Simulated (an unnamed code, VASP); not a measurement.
**ZrO2 in two plane-wave programs**

Wanted: the spread between two codes on one cell, functional and k mesh. The structure shown is the end of the unnamed-code relaxation below.

Calculated with the unnamed code; plane waves, with VASP 6.6.1 beside it; PBEsol.

## (1) The structure

It takes space group Fm-3m (No. 225, cubic). Conventional cell: a = 5.064 Å, b = 5.064 Å, c = 5.064 Å, α = 90.00°, β = 90.00°, γ = 90.00°. Nearest to Zr lie 8 O at 2.19 Å. O has 4 Zr at 2.19 Å nearest. Farther neighbours and most contacts between anions are not listed.

## (2) the unnamed code: relaxation, PBEsol

The unnamed code runs on its PAW soft_1 files.

This run makes the geometry at which the two programs are then compared.

input.yaml

```yaml
crystal:
  lattice:
    - [3.580936, 0.0, 0.0]
    - [0.0, 3.580936, 0.0]
    - [0.0, 0.0, 5.064208]
  atoms:
    - { symbol: Zr, position: [0.0, 0.0, 0.0] }
    - { symbol: Zr, position: [0.5, 0.5, 0.5] }
    - { symbol: O, position: [0.5, 0.0, 0.25] }
    - { symbol: O, position: [0.5, 0.0, 0.75] }
    - { symbol: O, position: [0.0, 0.5, 0.75] }
    - { symbol: O, position: [0.0, 0.5, 0.25] }
kpoints:
  mp_grid: { grid: [8, 8, 6] }
scf:
  occupations: { method: fermi_dirac, width: 0.02 }
hamiltonian:
  xc: pbesol
  pseudopotentials: { kind: paw, paw: { folder: soft_1 }, xc_functional: pbe }
basis:
  ecutwfc: 600
output:
  forces: true
  stress: true
relax:
  f_tol: 0.005
  max_steps: 70
  cell: { stress_tol: 0.02, p_target: 0, fix: [c, alpha, beta, gamma] }
```

Launch:

```
dft run input.yaml --threads 4 --pin off --max-ram 10240MiB --backend cpu --events-out ev --progress --plain --runs-dir out
```

Numbers of over 12 decimals in the logs are rounded to 6 here.

Log:

```text
Engine: dft, aarch64-unknown-linux-gnu
Pseudopotentials: kind: paw
Pseudopotential: Zr, paw, valence charge 12, recommended cutoff 420 eV (normal), soft_1/Zr.paw
Pseudopotential: O, paw, valence charge 6, recommended cutoff 420 eV (normal), soft_1/O.paw
Functional definition: PBEsol
  exchange = pbesol_x
  correlation = pbesol_c
Crystal: 6 atoms, lattice volume = 64.939 Å³
Basis set: ecut = 600 eV, 2173 PW (Γ), exchange–correlation on 60×60×90 points (8 copies of the dense FFT grid, shifted against one another)
Bands: 30, of which v1, the nominal top of the filled ones, is band 24 counted from 1 (23 counted from 0)
Symmetry: 32 space group operations
Space group: Fm-3m (ITA 225), of the structure as read, at distance tolerance 4.0e-5 Å
k-points: 60 of 384
Non-local potential: Zr, projectors of the file, l = 0: 3, l = 1: 2, l = 2: 2, l = 3: 1
Non-local potential: O, projectors of the file, l = 0: 2, l = 1: 2, l = 2: 1
PAW form: soft (Blöchl's): semilocal exchange-correlation on the pseudo side does not see the compensation charge
PAW frozen core: Zr, regenerated for the run's functional, and the local potential with it (the file was generated under x = pbe(κ = 0.804, μ = 0.219515), c = pbe(β = 0.066725))
PAW frozen core: O, regenerated for the run's functional, and the local potential with it (the file was generated under x = pbe(κ = 0.804, μ = 0.219515), c = pbe(β = 0.066725))
PAW one-centre angular grid: Zr, 590 points (default); XC on 64 Gauss nodes
PAW one-centre angular grid: O, 110 points (default); XC on 64 Gauss nodes
Initial density: superposition of atomic densities (chi_scale 0.1, normalization cell, long waves kept (reshape's long-wave potential 0.00 eV rms))
Initial wavefunctions: pseudopotential atomic-orbital guess
Functional: x = pbesol(κ = 0.804, μ = 0.123457), c = pbesol(β = 0.046)
SCF iter   1: F=—  HF=-10511.463351 eV  |F-HF|=—  |Δ(HF+E_count)|=         —  Δρ=5.33e-2  dr2=1.68e0  ethr=3.10e-3  ⟨swp⟩=6.0  Hψ=7389  notcnv=0
preconditioner: auto → Resta (q_TF=auto, 2.594 Å⁻¹)  ε∞=4.3  [insulator: Δε(μ)=3.631 eV  Ē_g=16.815 eV  σ=0.020 eV  W_gap=1.00  n_scr=20 (ndim 8)  ℏωp=30.6 eV  f_vac=0.000  D(μ)=0.00/eV (n_scr^D=0)  ε∞_Penn≈4.3]
SCF iter   2: F=—  HF=-10511.366091 eV  |F-HF|=—  |Δ(HF+E_count)|=   9.73e-2  Δρ=3.22e-2  dr2=4.84e-1  ethr=3.10e-3  ⟨swp⟩=2.0  Hψ=2440  notcnv=0  defer=43
SCF iter   3: F=—  HF=-10511.357559 eV  |F-HF|=—  |Δ(HF+E_count)|=   8.53e-3  Δρ=1.47e-2  dr2=1.63e-1  ethr=1.01e-3  ⟨swp⟩=2.1  Hψ=2678  notcnv=0  defer=120
SCF iter   4: F=—  HF=-10511.330309 eV  |F-HF|=—  |Δ(HF+E_count)|=   2.72e-2  Δρ=3.05e-3  dr2=5.50e-3  ethr=3.40e-4  ⟨swp⟩=2.0  Hψ=2872  notcnv=0  defer=120
SCF iter   5: F=—  HF=-10511.334178 eV  |F-HF|=—  |Δ(HF+E_count)|=   3.87e-3  Δρ=6.11e-4  dr2=1.96e-4  ethr=1.15e-5  ⟨swp⟩=2.0  Hψ=2618  notcnv=0  defer=120
SCF iter   6: F=—  HF=-10511.334353 eV  |F-HF|=—  |Δ(HF+E_count)|=   1.75e-4  Δρ=1.48e-4  dr2=1.07e-5  ethr=4.07e-7  ⟨swp⟩=2.0  Hψ=2651  notcnv=0  defer=120
SCF iter   7: F=—  HF=-10511.334395 eV  |F-HF|=—  |Δ(HF+E_count)|=   4.16e-5  Δρ=1.38e-5  dr2=7.78e-8  ethr=2.08e-10  ⟨swp⟩=4.0  Hψ=8800  notcnv=0
SCF iter   8: F=-10511.334395 eV  HF=-10511.334395 eV  |F-HF|=2.28e-9  |Δ(HF+E_count)|=   2.12e-7  Δρ=1.44e-6  dr2=5.10e-10  ethr=1.62e-10  ⟨swp⟩=2.2  Hψ=6063  notcnv=0
SCF 1 converged in 8 iterations: F = -10511.334395 eV  dr2 = 5.10e-10
  greatest PAW one-centre occupation: 0.996 electrons in one spin orbital (limit 2), on the Zr atom at site 1 (counted from 0), in its partial waves of l = 0
relax step   1: F+E_penalty+E_count = -10511.33439531 eV  Δ(F+E_penalty+E_count) = +0.000e0 eV  max|allowed force component| = 3.469e-18 eV/Å  Δτ_max = 0.0000 Å  P = -0.002 GPa  Ω = 64.939 Å³  fix = [c, alpha, beta, gamma]  reactions: c -0.002 GPa  (8 SCF iters, dr2 threshold 1.00e-7 eV, accepted)
Initial density: handed on by an earlier stage of this run
Initial wavefunctions: pseudopotential atomic-orbital guess (no wavefunctions were taken with the density)
iter 1 solved again at ethr=1.79e-8 eV; its pass at ethr=3.10e-3 eV (dr2=8.57e-6 eV) is discarded
SCF iter   1: F=—  HF=-10511.334359 eV  |F-HF|=—  |Δ(HF+E_count)|=         —  Δρ=1.68e-6  dr2=5.70e-10  ethr=1.79e-8  ⟨swp⟩=3.2  Hψ=12989  notcnv=0
preconditioner: auto → Resta (q_TF=auto, 2.594 Å⁻¹)  ε∞=4.4  [insulator: Δε(μ)=3.331 eV  Ē_g=16.647 eV  σ=0.020 eV  W_gap=1.00  n_scr=20 (ndim 8)  ℏωp=30.6 eV  f_vac=0.021  D(μ)=0.00/eV (n_scr^D=0)  ε∞_Penn≈4.4]
SCF iter   2: F=—  HF=-10511.334395 eV  |F-HF|=—  |Δ(HF+E_count)|=   3.59e-5  Δρ=8.85e-7  dr2=2.08e-10  ethr=1.19e-12  ⟨swp⟩=3.2  Hψ=4348  notcnv=0
SCF iter   3: F=—  HF=-10511.334395 eV  |F-HF|=—  |Δ(HF+E_count)|=  7.95e-10  Δρ=3.92e-7  dr2=4.69e-11  ethr=1.00e-12  ⟨swp⟩=2.2  Hψ=2331  notcnv=0
SCF iter   4: F=-10511.334395 eV  HF=-10511.334395 eV  |F-HF|=7.28e-12  |Δ(HF+E_count)|=  2.16e-10  Δρ=1.48e-7  dr2=3.11e-12  ethr=1.00e-12  ⟨swp⟩=4.6  Hψ=8590  notcnv=0
SCF 2 converged in 4 iterations: F = -10511.334395 eV  dr2 = 3.11e-12
relax step   2: F+E_penalty+E_count = -10511.33439531 eV  Δ(F+E_penalty+E_count) = -2.656e-10 eV  max|allowed force component| = 4.626e-18 eV/Å  Δτ_max = 0.0000 Å  P = -0.002 GPa  Ω = 64.939 Å³  fix = [c, alpha, beta, gamma]  reactions: c -0.002 GPa  stress off target by 2.48e-3 GPa on what of the cell is left free  SCF on the basis re-selected at this cell (its energy is not comparable with the rows above)  (4 SCF iters)
basis re-selected at this cell: Δ(F+E_penalty+E_count) = -2.656e-10 eV, ΔP = +0.000 GPa vs the last step (what re-selecting the basis moved, of the pressure what is left beyond the Pulay correction that the steps carried, after the strain that the cell walked since its last selection, with what the two solves' SCF thresholds leave and, on support functions, any second-order correction that the steps lacked; it is no  [...]
SCF converged after 4 iterations
Free energy (F): -10511.334395 eV
Harris-Foulkes:  -10511.334395 eV  (|F-HF|=7.28e-12)
Internal energy: -10511.334395 eV  (E = F + TS)
E sigma→0 (E₀):  -10511.334395 eV
Fermi energy:    13.884801 eV
--- Per-component energies (eV) ---
  E_band       = -117.413453
  E_kinetic    = 1310.523977
  E_local      = -2196.875591  (includes V_loc(G=0)·N_el)
  E_nonlocal   = 357.134462
  E_hartree    = 753.896524
  E_xc         = -594.685320
  E_vxc        = -733.740261  (∫ρ·V_xc dr)
  E_paw        = -6446.077312  (= ΣΔE_a)
  E_vpaw       = -362.249883  (= ΣTr[D̂ρ^β])
  E_aug_tail   = 0.000751  (compensation charges beyond the density's cutoff)
  E_ewald      = -3695.724481
  E_core_change = 0.472594  (= ΣΔE_core)
  E_smearing   = -0.000000  (= −TS)
  E_closure    = -0.000000  (closes the sum)
  Σ components = -10511.334395   (vs F -10511.334395, Δ=0.00e0)
--- Forces (eV/Å), atoms counted from 1 ---
  atom   1  Zr     0.00000000    -0.00000000    -0.00000000
  atom   2  Zr    -0.00000000    -0.00000000    -0.00000000
  atom   3  O     -0.00000000     0.00000000     0.00000000
  atom   4  O      0.00000000    -0.00000000    -0.00000000
  atom   5  O     -0.00000000     0.00000000     0.00000000
  atom   6  O      0.00000000    -0.00000000    -0.00000000
  max |Σ_I F_I| component: 3.47e-18 eV/Å
--- Stress (GPa, compression-positive) ---
       -0.002475       0.000000      -0.000000
        0.000000      -0.002475       0.000000
       -0.000000       0.000000      -0.002238
  P = ⅓ Tr σ = -0.0024 GPa (-0.024 kbar)
--- Relaxed structure (1 steps of the walk, 1 accepted, 1 SCFs on fresh bases) ---
  F+E_penalty+E_count = -10511.33439531 eV   max|allowed force component| = 4.626e-18 eV/Å   (the final SCF, on the basis selected at the relaxed cell)
  cell:  # Å, volume = 64.9389 Å³
    - [3.580936, 0.0, 0.0]
    - [0.0, 3.580936, 0.0]
    - [0.0, 0.0, 5.064208]
  atoms:
    - { symbol: Zr, position: [0.0, 0.0, 0.0] }
    - { symbol: Zr, position: [0.500000, 0.500000, 0.5] }
    - { symbol: O, position: [0.500000, 0.0, 0.25] }
    - { symbol: O, position: [0.500000, 0.0, 0.750000] }
    - { symbol: O, position: [0.0, 0.500000, 0.750000] }
    - { symbol: O, position: [0.0, 0.500000, 0.25] }
```

Together with a second run for the bands (not shown), it took 11 s on 4 threads of Arm Neoverse V1, shared host.

The column dr2 measures how far the density is from self-consistency, as an energy; F and HF (Harris–Foulkes) agree once it is small.

## (3) VASP: single point, PBEsol, pair 1

The same cell, functional, mesh and smearing now go to VASP, with its own data sets.

Lines of VASP's logs that name or quote its potential files are left out.

INCAR

```
SYSTEM = ZrO2
PREC = Accurate
ENCUT = 600
EDIFF = 1E-06
NELM = 120
ISMEAR = -1
SIGMA = 0.02
LREAL = .FALSE.
ALGO = Normal
GGA = PS
NBANDS = 30
LASPH = .TRUE.
LORBIT = 11
LWAVE = .FALSE.
LCHARG = .FALSE.
ISIF = 2
GGA_COMPAT = .FALSE.
EFERMI = MIDGAP
KPAR = 2
```

POSCAR

```
ZrO2
1.0
    3.5809360000      0.0000000000      0.0000000000
    0.0000000000      3.5809360000      0.0000000000
    0.0000000000      0.0000000000      5.0642080000
Zr O
2 4
Direct
    0.0000000000      0.0000000000      0.0000000000
    0.5000000000      0.5000000000      0.5000000000
    0.5000000000      0.0000000000      0.2500000000
    0.5000000000      0.0000000000      0.7500000000
    0.0000000000      0.5000000000      0.7500000000
    0.0000000000      0.5000000000      0.2500000000
```

KPOINTS

```
Automatic mesh
0
Gamma
8 8 6
0 0 0
```

Potentials, in the order of the species: Zr_sv and O (PBE family, release 64).

Launch:

```
mpirun -np 2 vasp_std
```

Log:

```text
[banner, memory and clock lines left out]
running    2 mpi-ranks, on    1 nodes
 distrk:  each k-point on    1 cores,    2 groups
 distr:  one band on    1 cores,    1 groups

 POSCAR found type information on POSCAR ZrO
 POSCAR found :  2 types and       6 ions
|                                                                             |
|               ----> ADVICE to this user running VASP <----                  |
|                                                                             |
|     You enforced a specific xc type in the INCAR file but a different       |
|     [... a line on the potential file left out ...]
|     I HOPE YOU KNOW WHAT YOU ARE DOING!                                     |
|                                                                             |

 LDA part: xc-table for (Slater+PW92), standard interpolation
 POSCAR, INCAR and KPOINTS ok, starting setup
 FFT: planning ... GRIDC
 FFT: planning ... GRID_SOFT
 FFT: planning ... GRID
 WAVECAR not read
 entering main loop
       N       E                     dE             d eps       ncg     rms          rms(c)
DAV:   1     0.470998567145E+03    0.47100E+03   -0.30032E+04  3600   0.184E+03
DAV:   2    -0.392683156279E+02   -0.51027E+03   -0.49079E+03  4586   0.459E+02
DAV:   3    -0.699220830885E+02   -0.30654E+02   -0.30490E+02  5250   0.108E+02
DAV:   4    -0.714741297094E+02   -0.15520E+01   -0.15503E+01  5330   0.193E+01
DAV:   5    -0.715041227657E+02   -0.29993E-01   -0.29991E-01  4692   0.247E+00    0.357E+01
DAV:   6    -0.599663799137E+02    0.11538E+02   -0.59806E+01  4158   0.478E+01    0.156E+01
DAV:   7    -0.599270645551E+02    0.39315E-01   -0.38166E+00  5276   0.113E+01    0.850E+00
DAV:   8    -0.598618218522E+02    0.65243E-01   -0.36578E-01  4328   0.452E+00    0.910E-01
DAV:   9    -0.598583207133E+02    0.35011E-02   -0.67115E-02  4528   0.137E+00    0.463E-01
DAV:  10    -0.598587559604E+02   -0.43525E-03   -0.18083E-02  4178   0.988E-01    0.260E-01
DAV:  11    -0.598586424923E+02    0.11347E-03   -0.42291E-03  4258   0.441E-01    0.174E-01
DAV:  12    -0.598585257614E+02    0.11673E-03   -0.57485E-04  4142   0.157E-01    0.167E-02
DAV:  13    -0.598585290378E+02   -0.32764E-05   -0.39333E-05  4958   0.408E-02    0.135E-02
DAV:  14    -0.598585293462E+02   -0.30839E-06   -0.11716E-06  2854   0.692E-03
   1 F= -.59858529E+02 E0= -.59858529E+02  d E =0.000000E+00
```

Hardware: 2 MPI ranks of Intel Xeon Platinum 8259CL at 2.50GHz (Skylake/Cascade Lake), shared host.

OUTCAR, selected parts (step 3):

```text
ion  position               nearest neighbor table
   1  0.000  0.000  0.000-   3 2.19   4 2.19   5 2.19   6 2.19   5 2.19   6 2.19   3 2.19   4 2.19
                             2 3.58   2 3.58   2 3.58   2 3.58   2 3.58   2 3.58   2 3.58   2 3.58
   2  0.500  0.500  0.500-   3 2.19   4 2.19   5 2.19   6 2.19   3 2.19   4 2.19   5 2.19   6 2.19
                             1 3.58   1 3.58   1 3.58   1 3.58   1 3.58   1 3.58   1 3.58   1 3.58
   3  0.500  0.000  0.250-   1 2.19   2 2.19   2 2.19   1 2.19
   4  0.500  0.000  0.750-   1 2.19   2 2.19   2 2.19   1 2.19
   5  0.000  0.500  0.750-   1 2.19   2 2.19   1 2.19   2 2.19
   6  0.000  0.500  0.250-   1 2.19   2 2.19   1 2.19   2 2.19

  LATTYP: Found a simple tetragonal cell.
 ALAT       =     3.5809360000
 C/A-ratio  =     1.4142134906

 Subroutine GETGRP returns: Found 16 space group operations
 (whereof 16 operations were pure point group operations)

The static configuration has the point symmetry D_4h.

 Found     60 irreducible k-points:

   k-points           NKPTS =     60   k-points in BZ     NKDIM =     60   number of bands    NBANDS=     30

   dimension x,y,z NGX =    30 NGY =   30 NGZ =   40
   dimension x,y,z NGXF=    60 NGYF=   60 NGZF=   80

   ENCUT  =  600.0 eV  44.10 Ry    6.64 a.u.   7.15  7.15 10.11*2*pi/ulx,y,z

   NELECT =      48.0000    total number of electrons

 k-points in reciprocal lattice and weights: Automatic mesh
   0.00000000  0.00000000  0.00000000       0.003
   0.12500000  0.00000000  0.00000000       0.010
   0.25000000  0.00000000  0.00000000       0.010
   0.37500000  0.00000000  0.00000000       0.010
   0.50000000  0.00000000  0.00000000       0.005
   0.12500000  0.12500000  0.00000000       0.010
   0.25000000  0.12500000  0.00000000       0.021
   0.37500000  0.12500000  0.00000000       0.021
   0.50000000  0.12500000  0.00000000       0.010
[...]
0.50000000  0.37500000  0.50000000       0.010
   0.50000000  0.50000000  0.50000000       0.003

 average (electrostatic) potential at core
       1 -75.3684       2 -75.3684       3 -66.3820       4 -66.3820       5 -66.3820
       6 -66.3820

 E-fermi :   8.9217

 k-point     1 :       0.0000    0.0000    0.0000
  band No.  band energies     occupation
    ...
     20       5.7149      2.00000
     21       6.7146      2.00000
     22       6.7146      2.00000
     23       6.7146      2.00000
     24       7.2602      2.00000
     25      10.5831      0.00000
     26      10.5831      0.00000
     27      11.0196      0.00000
     28      12.0419      0.00000
     29      13.2254      0.00000
    ...

 k-point     2 :       0.1250    0.0000    0.0000
  band No.  band energies     occupation
    ...
     20       5.8051      2.00000
     21       6.3428      2.00000
     22       6.3947      2.00000
     23       6.7406      2.00000
     24       7.1931      2.00000
     25      10.7271      0.00000
     26      10.8627      0.00000
     27      11.1554      0.00000
     28      12.0427      0.00000
     29      13.2846      0.00000
    ...

 k-point     3 :       0.2500    0.0000    0.0000
  band No.  band energies     occupation
    ...
     20       5.5557      2.00000
     21       5.7269      2.00000
     22       6.0303      2.00000
     23       6.7878      2.00000
     24       6.9180      2.00000
     25      10.9792      0.00000
     26      11.2733      0.00000
     27      11.3883      0.00000
     28      12.0477      0.00000
     29      13.5502      0.00000
    ...

  Total        0.0978737      0.0978737      0.0995644      0.0000000      0.0000000      0.0000000
  in kB        2.4147489      2.4147489      2.4564613      0.0000000      0.0000000      0.0000000
  external PRESSURE =       2.4286531 kB  Pullay stress =       0.0000000 kB

  energy-cutoff  :      600.00
  volume of cell :       64.94
      direct lattice vectors                 reciprocal lattice vectors
     3.580936000  0.000000000  0.000000000     0.279256597  0.000000000  0.000000000
     0.000000000  3.580936000  0.000000000     0.000000000  0.279256597  0.000000000
     0.000000000  0.000000000  5.064208000     0.000000000  0.000000000  0.197464243

 POSITION                                       TOTAL-FORCE (eV/Angst)
 -----------------------------------------------------------------------------------
      0.00000      0.00000      0.00000         0.000000      0.000000      0.000000
      1.79047      1.79047      2.53210         0.000000      0.000000     -0.000000
      1.79047      0.00000      1.26605        -0.000000      0.000000      0.000000
      1.79047      0.00000      3.79816         0.000000      0.000000     -0.000000
      0.00000      1.79047      3.79816        -0.000000     -0.000000      0.000000
      0.00000      1.79047      1.26605         0.000000     -0.000000     -0.000000
 -----------------------------------------------------------------------------------
    total drift:                                0.000000     -0.000000      0.000000

  FREE ENERGIE OF THE ION-ELECTRON SYSTEM (eV)
  ---------------------------------------------------
  free  energy   TOTEN  =       -59.8585293462 eV

  energy  without entropy=      -59.8585293462  energy(sigma->0) =      -59.85852935

 total charge
# of ion       s       p       d       tot
------------------------------------------
    1        2.174   6.054   1.339   9.567
    2        2.174   6.054   1.339   9.567
    3        1.556   3.528   0.000   5.084
    4        1.556   3.528   0.000   5.084
    5        1.556   3.528   0.000   5.084
    6        1.556   3.528   0.000   5.084
--------------------------------------------------
tot         10.572  26.221   2.678  39.471

[... 3 further parts left out ...]
```

The run ends at a pressure of 0.24 GPa.

## (4) Differences

Known differences besides the potentials themselves: the unnamed code makes its cores anew for this functional, VASP keeps those of its PBE data sets; the unnamed code's pressure holds a Pulay correction, VASP's none. Total energies have different zeros and are not compared.

Compared:

```tsv
quantity	unnamed code	VASP	difference
pressure (GPa)	0.00	0.24	-0.25
gap on the k mesh (eV)	3.331	3.323	+0.009
```

A gap on the mesh is an upper bound, since the band edges may lie between its points.

## (5) the unnamed code: relaxation, PBEsol

This run makes the geometry at which the two programs are then compared. The cell compared in this pair holds 63.65 Å³, against 64.94 Å³ for the pair before.

The structure compared here is the end of the unnamed-code relaxation.

input.yaml: that of step 2 with these lines changed.

```diff
@@ -2,5 +2,5 @@
   lattice:
-    - [3.580936, 0.0, 0.0]
-    - [0.0, 3.580936, 0.0]
-    - [0.0, 0.0, 5.064208]
+    - [3.60779302, 0.0, 0.0]
+    - [0.0, 3.60779302, 0.0]
+    - [0.0, 0.0, 4.91228176]
   atoms:
```

Launch:

```
dft run input.yaml --threads 4 --pin off --max-ram 10240MiB --backend cpu --events-out ev --progress --plain --runs-dir out
```

Log:

```text
[...]
Crystal: 6 atoms, lattice volume = 63.939 Å³
Basis set: ecut = 600 eV, 2115 PW (Γ), exchange–correlation on 60×60×80 points (8 copies of the dense FFT grid, shifted against one another)
Bands: 30, of which v1, the nominal top of the filled ones, is band 24 counted from 1 (23 counted from 0)
Symmetry: 32 space group operations
[...]
k-points: 60 of 384
[...]
cell:  # Å, volume = 63.6465 Å³
    - [3.599529, 0, 0.0]
    - [0, 3.599529, 0.0]
    - [0.0, 0.0, 4.91228176]
  atoms:
    - { symbol: Zr, position: [0, 0, 0] }
    - { symbol: Zr, position: [0.5, 0.5, 0.500000] }
    - { symbol: O, position: [0.5, 0, 0.250000] }
    - { symbol: O, position: [0.5, 0, 0.750000] }
    - { symbol: O, position: [0, 0.5, 0.750000] }
    - { symbol: O, position: [0, 0.5, 0.250000] }
[key lines of the parts left out:]
SCF converged after 5 iterations
Free energy (F): -10511.236860 eV
Fermi energy:    14.293255 eV
P = ⅓ Tr σ = 5.3923 GPa (53.923 kbar)
```

Together with a second run for the bands (not shown), it took 14 s on 4 threads of Arm Neoverse V1, shared host.

[end of part 1 of 2]

[Lines on the potential files, build, host, timing and source positions are cut from VASP's logs without a mark.]

[Logs are printed without paths, hosts, clocks, repeated set-up lines and the standing remarks that a program may print on its own settings, such as how far it seeks lower states.]

[Hosts, paths, dates, database ids (printed as entryN), source tags and the programs' standing remarks are cut or masked in the printed files.]

[VASP runs that did not converge can be left out without a line of their own.]
